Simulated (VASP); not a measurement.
A convergence study with VASP on Sc (hcp): a few settings are varied, all else stays as given below, so the limit is that of these other settings. The cell's lengths are 1 % over those of the tabulated start and one atom is moved, so it is off equilibrium.

```
Sc
1.0
    1.67155    -2.89521     0.00000
    1.67155     2.89521     0.00000
    0.00000     0.00000     5.32270
Sc
2
Cartesian
  1.67155   0.96507   1.33068
  1.73215  -0.96507   3.99202
```

The numbers are results of PBE GGA, VASP's PBE PAW potentials (set 64) (plane waves; VASP 6.6.1), not measurements. The last row used: 550 eV cut-off, 10×10×6 Γ-centred mesh, first-order Methfessel-Paxton smearing of 0.10 eV, potentials Sc_sv.

| setting | E (eV/atom) | pressure (GPa) | largest force (eV/Å) | electronic steps |
|---|---|---|---|---|
| ALGO = Normal, EDIFF = 1E-2 | -6.2376 | -6.33 | 0.077 | 8 |
| ALGO = Normal, EDIFF = 1E-3 | -6.2366 | -2.28 | 0.080 | 10 |
| ALGO = Normal, EDIFF = 1E-4 | -6.2366 | -2.27 | 0.080 | 10 |
| ALGO = Normal, EDIFF = 1E-5 | -6.2366 | -2.20 | 0.079 | 11 |
| ALGO = Normal, EDIFF = 1E-6 | -6.2366 | -2.20 | 0.079 | 13 |
| ALGO = Normal, EDIFF = 1E-7 | -6.2366 | -2.19 | 0.080 | 14 |
| ALGO = Normal, EDIFF = 1E-8 | -6.2366 | -2.19 | 0.080 | 16 |
| ALGO = Normal, EDIFF = 1E-9 | -6.2366 | -2.19 | 0.080 | 19 |
| ALGO = Fast, EDIFF = 1E-2 | -6.2364 | -0.48 | 0.106 | 10 |
| ALGO = Fast, EDIFF = 1E-3 | -6.2364 | -1.70 | 0.054 | 11 |
| ALGO = Fast, EDIFF = 1E-4 | -6.2366 | -2.06 | 0.077 | 13 |
| ALGO = Fast, EDIFF = 1E-5 | -6.2366 | -2.16 | 0.079 | 16 |
| ALGO = Fast, EDIFF = 1E-6 | -6.2366 | -2.23 | 0.079 | 18 |
| ALGO = Fast, EDIFF = 1E-7 | -6.2366 | -2.21 | 0.080 | 20 |
| ALGO = Fast, EDIFF = 1E-8 | -6.2366 | -2.19 | 0.079 | 26 |
| ALGO = Fast, EDIFF = 1E-9 | -6.2366 | -2.19 | 0.080 | 29 |
| ALGO = All, EDIFF = 1E-3 | -6.2363 | -2.18 | 0.079 | 15 |
| ALGO = All, EDIFF = 1E-4 | -6.2366 | -2.15 | 0.079 | 18 |
| ALGO = All, EDIFF = 1E-5 | -6.2366 | -2.18 | 0.080 | 21 |
| ALGO = All, EDIFF = 1E-6 | -6.2366 | -2.18 | 0.079 | 24 |
| ALGO = All, EDIFF = 1E-7 | -6.2366 | -2.19 | 0.080 | 28 |
| ALGO = All, EDIFF = 1E-8 | -6.2366 | -2.19 | 0.080 | 31 |
| ALGO = All, EDIFF = 1E-9 | -6.2366 | -2.19 | 0.080 | 37 |

Left out are rungs that failed or repeat a setting and relaxations that didn't move; long series are thinned to 24 rows.

The compound is Sc in the hcp structure. The cell was not relaxed at this level, it is distorted from the ideal structure.
